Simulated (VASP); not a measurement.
# Ba3SbP (Pm-3m) in VASP: notebook

Ba3SbP is run at these levels: r2SCAN; tasks: relaxation of cell and atoms, single point.

Everything below comes from runs of VASP 6.6.1. Logs are shortened: lines on timing, memory, paths and dates and some standing lists are left out, and cuts for length are marked.

## (1) The cell of the first run

Symmetry: Pm-3m, No. 221, cubic system. The conventional cell has a = 5.930 Å, b = 5.930 Å, c = 5.930 Å, α = 90.00°, β = 90.00°, γ = 90.00°. Sb (site symmetry m-3m) has 12 Ba at 4.19 Å and 8 P at 5.14 Å within 5.5 Å. Within 3.9 Å of P (site symmetry m-3m) lie 6 Ba at 2.96 Å. Ba (site symmetry 4/mmm) has 2 P at 2.96 Å within 3.9 Å.

## (2) Relaxation of cell and atoms, r2SCAN

POSCAR

```
Ba3SbP
1.0
    5.9300000000      0.0000000000      0.0000000000
    0.0000000000      5.9300000000      0.0000000000
    0.0000000000      0.0000000000      5.9300000000
Sb P Ba
1 1 3
Direct
    0.0000000000      0.0000000000      0.0000000000
    0.5000000000      0.5000000000      0.5000000000
    0.5000000000      0.5000000000      0.0000000000
    0.0000000000      0.5000000000      0.5000000000
    0.5000000000      0.0000000000      0.5000000000
```

INCAR.step1

```
SYSTEM = Ba3SbP
PREC = Accurate ; ENCUT = 550
ISMEAR = -1 ; SIGMA = 0.01
LREAL = .False. ; LASPH = .True.
NELM = 120 ; GGA = PE
ALGO = Normal ; EDIFF = 1E-5
LWAVE = .True. ; LCHARG = .False.
GGA_COMPAT = .False. ; IBRION = 2
ISIF = 3 ; EDIFFG = -0.005
NELMIN = 4 ; NSW = 100
```

INCAR.step2

```
SYSTEM = Ba3SbP
PREC = Accurate ; ENCUT = 550
EDIFF = 1E-7 ; ISMEAR = -1
SIGMA = 0.01 ; LREAL = .False.
LASPH = .True. ; NELM = 120
ALGO = Normal ; ISIF = 3
LWAVE = .False. ; LCHARG = .False.
METAGGA = R2SCAN ; LMIXTAU = .True.
IBRION = 2 ; NSW = 60
EDIFFG = -0.03 ; ISTART = 1
GGA_COMPAT = .False. ; NELMIN = 4
```

KPOINTS

```
regular mesh
0
Gamma
  3 3 3
  0 0 0
```

Potentials or basis: VASP PAW PBE potentials, release 64 (Sb_d_GW, P, Ba_sv).

The run is started by

```console
$ cat potpaw_PBE.64/Sb_d_GW/POTCAR potpaw_PBE.64/P/POTCAR potpaw_PBE.64/Ba_sv/POTCAR > POTCAR
$ cp INCAR.step1 INCAR
$ mpirun -np 1 vasp_std > vasp.out
$ cp INCAR.step2 INCAR
$ mpirun -np 1 vasp_std > vasp.out
```

OUTCAR:

```text
SYSTEM = Ba3SbP
   PREC = Accurate
   ENCUT = 550
   EDIFF = 1E-7
   ISMEAR = -1
   LREAL = .False.
   LASPH = .True.
   NELM = 120
   ISIF = 3
   METAGGA = R2SCAN
   IBRION = 2
   NSW = 60
   EDIFFG = -0.03
   ISTART = 1
   NELMIN = 4

 ion  position               nearest neighbor table
   1  0.000  0.000  0.000-
   2  0.500  0.500  0.500-   3 2.96   4 2.96   5 2.96   3 2.96   5 2.96   4 2.96
   3  0.500  0.500  0.000-   2 2.96   2 2.96   5 4.19   4 4.19   4 4.19   5 4.19   5 4.19   5 4.19
                             4 4.19   4 4.19
   4  0.000  0.500  0.500-   2 2.96   2 2.96   5 4.19   3 4.19   5 4.19   3 4.19   3 4.19   5 4.19
                             3 4.19   5 4.19
   5  0.500  0.000  0.500-   2 2.96   2 2.96   4 4.19   3 4.19   3 4.19   3 4.19   4 4.19   3 4.19
                             4 4.19   4 4.19

  LATTYP: Found a simple cubic cell.
 ALAT       =     5.9300000000

  Lattice vectors:

 A1 = (   5.9300000000,   0.0000000000,   0.0000000000)
 A2 = (   0.0000000000,   5.9300000000,   0.0000000000)
 A3 = (   0.0000000000,   0.0000000000,   5.9300000000)

Analysis of symmetry for initial positions (statically):
=====================================================================
 Subroutine PRICEL returns:
 Original cell was already a primitive cell.

 Routine SETGRP: Setting up the symmetry group for a
 simple cubic supercell.

 Subroutine GETGRP returns: Found 48 space group operations
 (whereof 48 operations were pure point group operations)
 out of a pool of 48 trial point group operations.

The static configuration has the point symmetry O_h .

Analysis of symmetry for dynamics (positions and initial velocities):
=====================================================================
 Subroutine PRICEL returns:
 Original cell was already a primitive cell.

 Routine SETGRP: Setting up the symmetry group for a
 simple cubic supercell.

 Subroutine GETGRP returns: Found 48 space group operations
 (whereof 48 operations were pure point group operations)
 out of a pool of 48 trial point group operations.

The dynamic configuration has the point symmetry O_h .

 Subroutine INISYM returns: Found 48 space group operations
 (whereof 48 operations are pure point group operations),
 and found     1 'primitive' translations

----------------------------------------------------------------------------------------

                                     Primitive cell

  volume of cell :     208.5279

  direct lattice vectors                    reciprocal lattice vectors
     5.930000000  0.000000000  0.000000000     0.168634064  0.000000000  0.000000000
     0.000000000  5.930000000  0.000000000     0.000000000  0.168634064  0.000000000
     0.000000000  0.000000000  5.930000000     0.000000000  0.000000000  0.168634064

  length of vectors
     5.930000000  5.930000000  5.930000000     0.168634064  0.168634064  0.168634064

  position of ions in fractional coordinates (direct lattice)
     0.000000000  0.000000000  0.000000000
     0.500000000  0.500000000  0.500000000
     0.500000000  0.500000000  0.000000000
     0.000000000  0.500000000  0.500000000
     0.500000000  0.000000000  0.500000000

  ion indices of the primitive-cell ions
   primitive index   ion index
                 1           1
                 2           2
                 3           3
                 4           4
                 5           5

----------------------------------------------------------------------------------------

 KPOINTS: regular mesh

Automatic generation of k-mesh.
 Grid dimensions read from file:
 generate k-points for:    3    3    3

 Generating k-lattice:

  Cartesian coordinates                     Fractional coordinates (reciprocal lattice)
     0.056211355  0.000000000  0.000000000     0.333333333  0.000000000  0.000000000
     0.000000000  0.056211355  0.000000000     0.000000000  0.333333333  0.000000000
     0.000000000  0.000000000  0.056211355     0.000000000  0.000000000  0.333333333

  Length of vectors
     0.056211355  0.056211355  0.056211355

  Shift w.r.t. Gamma in fractional coordinates (k-lattice)
     0.000000000  0.000000000  0.000000000

 Subroutine IBZKPT returns following result:
 ===========================================

 Found      4 irreducible k-points:

 Following reciprocal coordinates:
            Coordinates               Weight
  0.000000  0.000000  0.000000      1.000000
  0.333333  0.000000  0.000000      6.000000
  0.333333  0.333333  0.000000     12.000000
  0.333333  0.333333  0.333333      8.000000
   k-points           NKPTS =      4   k-points in BZ     NKDIM =      4   number of bands    NBANDS=     30
   number of dos      NEDOS =    301   number of ions     NIONS =      5
   total plane-waves  NPLWV = 110592
   dimension x,y,z NGX =    48 NGY =   48 NGZ =   48
   dimension x,y,z NGXF=    96 NGYF=   96 NGZF=   96
   ions per type =               1   1   3
   NGX,Y,Z   is equivalent  to a cutoff of  13.46, 13.46, 13.46 a.u.
   NGXF,Y,Z  is equivalent  to a cutoff of  26.91, 26.91, 26.91 a.u.
 SYSTEM =  Ba3SbP
   PREC   = accura    normal or accurate (medium, high low for compatibility)
   ISTART =      1    job   : 0-new  1-cont  2-samecut
   ICHARG =      0    charge: 1-file 2-atom 10-const
   ISPIN  =      1    spin polarized calculation?
   LNONCOLLINEAR =      F non collinear calculations
   LSORBIT =      F    spin-orbit coupling
   LASPH  =      T    aspherical Exc in radial PAW
   ENCUT  =  550.0 eV  40.42 Ry    6.36 a.u.  11.34 11.34 11.34*2*pi/ulx,y,z
   NELM   =    120;   NELMIN=  4; NELMDL=  0     # of ELM steps
   EDIFF  = 0.1E-06   stopping-criterion for ELM
   LREAL  =      F    real-space projection
   EDIFFG = -.3E-01   stopping-criterion for IOM
   NSW    =     60    number of steps for IOM
   IBRION =      2    ionic relax: 0-MD 1-quasi-New 2-CG
   NFREE  =      1    steps in history (QN), initial steepest desc. (CG)
   ISIF   =      3    stress and relaxation
   ISYM   =      2    0-nonsym 1-usesym 2-fastsym
   POTIM  = 0.5000    time-step for ionic-motion
   TEBEG  =    0.0;   TEEND  =   0.0 temperature during run
   PSTRESS=    0.0 pullay stress
   NELECT =      50.0000    total number of electrons
   NUPDOWN=      -1.0000    fix difference up-down
   EMIN   =  10.00;   EMAX   =-10.00  energy-range for DOS
   EFERMI =   0.00;   METHOD = LEGACY
   ISMEAR =    -1;   SIGMA  =   0.01  broadening in eV -4-tet -1-fermi 0-gaus
   EFERMI_NEDOS =   21; number of points for ismear=-14 and -15
   IALGO  =     38    algorithm
   IMIX   =      4    mixing-type and parameters
     AMIX     =   0.40;   BMIX     =  1.00
     AMIX_MAG =   1.60;   BMIX_MAG =  1.00
  volume/ion in A,a.u.               =      41.71       281.44
  Fermi-wavevector in a.u.,A,eV,Ry     =   1.017053  1.921951 14.073816  1.034396
  Thomas-Fermi vector in A             =   2.150432
   LORBIT       =      0    0 simple, 1 ext, 2 COOP (PROOUT), +10 PAW based schemes
   METAGGA = R2SCAN    functional components
   LHFCALC =     F    Hartree Fock is set to
   AEXX    =    0.0000 exact exchange contribution
   IVDW    =     0    specifies the selected vdW correction
   LEPSILON=     F    determine dielectric tensor
   LRPA    =     F    only Hartree local field effects (RPA)
 conjugate gradient relaxation of ions
 non-spin polarized calculation
  energy-cutoff  :      550.00
  volume of cell :      208.53
 maximum number of plane-waves:      6127
 NGX is ok and might be reduce to    48
   NGX = 23   NGY = 23   NGZ = 23

--------------------------------------- Ionic step        1  -------------------------------------------

 number of electron      49.9999988 magnetization

 Free energy of the ion-electron system (eV)
  ---------------------------------------------------
  ext. energy  EPLUGINS =         0.00000000
  ---------------------------------------------------
  free energy    TOTEN  =      -118.97231076 eV

  energy without entropy =     -118.97231076  energy(sigma->0) =     -118.97231076

------------------------ aborting loop because EDIFF is reached ----------------------------------------

  FORCE on cell =-STRESS in cart. coord.  units (eV):
  Direction    XX          YY          ZZ          XY          YZ          ZX
  --------------------------------------------------------------------------------------
  -------------------------------------------------------------------------------------
  Total        3.8471329      3.8471329      3.8471329     -0.0000000      0.0000000     -0.0000000
  in kB       29.5585884     29.5585884     29.5585884     -0.0000000      0.0000000     -0.0000000
  external PRESSURE =      29.5585884 kB  Pullay stress =       0.0000000 kB

 VOLUME and BASIS-vectors are now :
 -----------------------------------------------------------------------------
  energy-cutoff  :      550.00
  volume of cell :      208.53
      direct lattice vectors                 reciprocal lattice vectors
     5.930000000  0.000000000  0.000000000     0.168634064  0.000000000  0.000000000
     0.000000000  5.930000000  0.000000000     0.000000000  0.168634064  0.000000000
     0.000000000  0.000000000  5.930000000     0.000000000  0.000000000  0.168634064

 POSITION                                       TOTAL-FORCE (eV/Angst)
 -----------------------------------------------------------------------------------
      0.00000      0.00000      0.00000         0.000000      0.000000      0.000000
      2.96500      2.96500      2.96500         0.000000      0.000000      0.000000
      2.96500      2.96500      0.00000         0.000000      0.000000      0.000000
      0.00000      2.96500      2.96500         0.000000      0.000000      0.000000
      2.96500      0.00000      2.96500         0.000000      0.000000      0.000000
 -----------------------------------------------------------------------------------
    total drift:                                0.000000      0.000000     -0.000000

  FREE ENERGIE OF THE ION-ELECTRON SYSTEM (eV)
  ---------------------------------------------------
  free  energy   TOTEN  =      -118.9723107593 eV
[... 26 lines left out ...]
 POSITION                                       TOTAL-FORCE (eV/Angst)
 -----------------------------------------------------------------------------------
      0.00000      0.00000      0.00000         0.000000      0.000000      0.000000
      3.07506      3.07506      3.07506        -0.000000     -0.000000      0.000000
      3.07506      3.07506     -0.00000         0.000000     -0.000000      0.000000
     -0.00000      3.07506      3.07506         0.000000     -0.000000      0.000000
      3.07506      0.00000      3.07506         0.000000     -0.000000      0.000000
 -----------------------------------------------------------------------------------
    total drift:                                0.000000      0.000000     -0.000000

  FREE ENERGIE OF THE ION-ELECTRON SYSTEM (eV)
  ---------------------------------------------------
  free  energy   TOTEN  =      -119.1307404203 eV

  energy  without entropy=     -119.1307404203  energy(sigma->0) =     -119.13074042

--------------------------------------- Ionic step        3  -------------------------------------------

 number of electron      50.0000008 magnetization

 Free energy of the ion-electron system (eV)
  ---------------------------------------------------
  ext. energy  EPLUGINS =         0.00000000
  ---------------------------------------------------
  free energy    TOTEN  =      -119.13876915 eV

  energy without entropy =     -119.13876915  energy(sigma->0) =     -119.13876915

 E-fermi :   2.2248     XC(G=0):  -8.3241

 val. band max:        1.9271730610   @ k =   0.0000   0.0000   0.0000
 cond. band min:       2.7042579172   @ k =   0.0000   0.0000   0.0000
 fundamental gap:      0.7770848562
 Fermi energy:         2.2247658646

 k-point     1 :       0.0000    0.0000    0.0000
  band No.  band energies     occupation
      1     -27.2680      2.00000
      2     -27.1974      2.00000
      3     -27.1974      2.00000
      4     -26.3415      2.00000
      5     -26.3415      2.00000
      6     -26.3415      2.00000
[... 22 lines left out ...]
     29       2.7691      0.00000
     30       2.7691      0.00000
[... 110 lines left out ...]
 VOLUME and BASIS-vectors are now :
 -----------------------------------------------------------------------------
  energy-cutoff  :      550.00
  volume of cell :      227.87
      direct lattice vectors                 reciprocal lattice vectors
     6.107961466  0.000000000 -0.000000000     0.163720745  0.000000000 -0.000000000
    -0.000000000  6.107961466 -0.000000000    -0.000000000  0.163720745 -0.000000000
     0.000000000  0.000000000  6.107961466     0.000000000  0.000000000  0.163720745

 POSITION                                       TOTAL-FORCE (eV/Angst)
 -----------------------------------------------------------------------------------
      0.00000      0.00000      0.00000         0.000000      0.000000      0.000000
      3.05398      3.05398      3.05398        -0.000000     -0.000000      0.000000
      3.05398      3.05398     -0.00000         0.000000     -0.000000      0.000000
     -0.00000      3.05398      3.05398         0.000000     -0.000000      0.000000
      3.05398      0.00000      3.05398         0.000000     -0.000000      0.000000
 -----------------------------------------------------------------------------------
    total drift:                                0.000000      0.000000     -0.000000

  FREE ENERGIE OF THE ION-ELECTRON SYSTEM (eV)
  ---------------------------------------------------
  free  energy   TOTEN  =      -119.1387691538 eV

  energy  without entropy=     -119.1387691538  energy(sigma->0) =     -119.13876915

 reached required accuracy - stopping structural energy minimisation
```

Run time: 10 min. Hardware: 1 thread of Intel Xeon Platinum 8259CL at 2.50GHz (Skylake/Cascade Lake), shared host; peak memory 0.41 GiB.

What came out:

| Quantity | Value |
| --- | --- |
| Free energy | -119.1388 eV |
| Relaxed volume | 45.57 Å³/atom |
| Relaxed cell | a = 6.108 Å, b = 6.108 Å, c = 6.108 Å, α = 90.00°, β = 90.00°, γ = 90.00° |
| Space group after relaxing (to 0.1 Å) | Pm-3m (No. 221) |
| Energy gained by relaxing | 33.3 meV/atom |
| Ionic steps | 3 |
| Pressure after relaxing | 0.0 GPa |
| Band gap on the k mesh | 0.78 eV |

The path:
```tsv
step	energy change (eV)	largest force (eV/Å)	pressure (GPa)	volume (Å³)
1	0.0000	0.0000	2.96	208.53
2	-0.1584	0.0000	-0.54	232.62
3	-0.1665	0.0000	0.01	227.87
```

Final structure:
```cif
data_structure
_symmetry_space_group_name_H-M 'P 1'
_symmetry_Int_Tables_number 1
_cell_length_a 6.1080
_cell_length_b 6.1080
_cell_length_c 6.1080
_cell_angle_alpha 90.000
_cell_angle_beta 90.000
_cell_angle_gamma 90.000
_cell_volume 227.87
loop_
_atom_site_label
_atom_site_type_symbol
_atom_site_fract_x
_atom_site_fract_y
_atom_site_fract_z
_atom_site_occupancy
Sb1 Sb 0.00000 0.00000 0.00000 1
P1 P 0.50000 0.50000 0.50000 1
Ba1 Ba 0.50000 0.50000 0.00000 1
Ba2 Ba 0.00000 0.50000 0.50000 1
Ba3 Ba 0.50000 0.00000 0.50000 1
```

Caveat: semilocal functionals underestimate gaps, and a narrow one can read as zero; the PAW data sets were made with another functional, which shifts forces and pressure a little; spin-orbit coupling is left out, which moves the levels of the heavy elements; an odd mesh through Γ misses points on the zone boundary, where band edges can lie.

## (3) Single point, r2SCAN

This run uses another cell than the first one, of 44.85 Å³/atom.

POSCAR, as its differences from that of step 2:

```diff
@@ -2,5 +2,5 @@
 1.0
-    5.9300000000      0.0000000000      0.0000000000
-    0.0000000000      5.9300000000      0.0000000000
-    0.0000000000      0.0000000000      5.9300000000
+    6.0754345176      0.0000000000      0.0000000000
+    0.0000000000      6.0754345176      0.0000000000
+    0.0000000000      0.0000000000      6.0754345176
 Sb P Ba
```

INCAR.step1

```
PREC     = Accurate       # precision mode
ENCUT    = 550            # plane-wave cutoff, eV
ISMEAR   = -1             # smearing method
SIGMA    = 0.01           # smearing width, eV
LREAL    = F              # projectors in reciprocal space
LASPH    = T              # aspherical terms in the spheres
NELM     = 120            # most SCF steps
NBANDS   = 33             # bands
GGA      = PE             # functional
ALGO     = Normal         # electronic algorithm
EDIFF    = 1E-5           # SCF threshold, eV
LWAVE    = T              # write WAVECAR
LCHARG   = F              # write CHGCAR
GGA_COMPAT= F
```

INCAR.step2

```
PREC     = Accurate       # precision mode
ENCUT    = 550            # plane-wave cutoff, eV
EDIFF    = 1E-6           # SCF threshold, eV
ISMEAR   = -1             # smearing method
SIGMA    = 0.01           # smearing width, eV
LREAL    = F              # projectors in reciprocal space
LASPH    = T              # aspherical terms in the spheres
NELM     = 120            # most SCF steps
ALGO     = Normal         # electronic algorithm
ISIF     = 2              # what is computed and relaxed
LWAVE    = F              # write WAVECAR
LCHARG   = T              # write CHGCAR
METAGGA  = R2SCAN         # meta-GGA
LMIXTAU  = T            
LELF     = T              # ELF
LVHAR    = T            
NBANDS   = 33             # bands
ISTART   = 1            
GGA_COMPAT= F
```

KPOINTS

```
regular mesh
0
Gamma
  3 3 3
```

Potentials or basis: VASP PAW PBE potentials, release 64 (Sb_d_GW, P, Ba_sv).

The run is started by

```console
$ cat potpaw_PBE.64/Sb_d_GW/POTCAR potpaw_PBE.64/P/POTCAR potpaw_PBE.64/Ba_sv/POTCAR > POTCAR
$ cp INCAR.step1 INCAR
$ mpirun -np 1 vasp_std > vasp.out
$ cp INCAR.step2 INCAR
$ mpirun -np 1 vasp_std > vasp.out
```

It took 91 s on 1 thread of Intel Xeon 6975P-C (Granite Rapids), shared host; peak memory 0.38 GiB.

It converged, with:

```
Free energy            : -119.1354 eV
Pressure               : 0.5 GPa
Band gap on the k mesh : 0.75 eV
```

Levels at points of the mesh, in eV from the valence-band top:
```
           k point  band 23  band 24  band 25  band 26  band 27  band 28
(0.00, 0.00, 0.00)     0.00     0.00     0.00     0.75     0.75     0.79
```

Caveat: semilocal functionals underestimate gaps, and a narrow one can read as zero; the PAW data sets were made with another functional, which shifts forces and pressure a little; spin-orbit coupling is left out, which moves the levels of the heavy elements; an odd mesh through Γ misses points on the zone boundary, where band edges can lie.
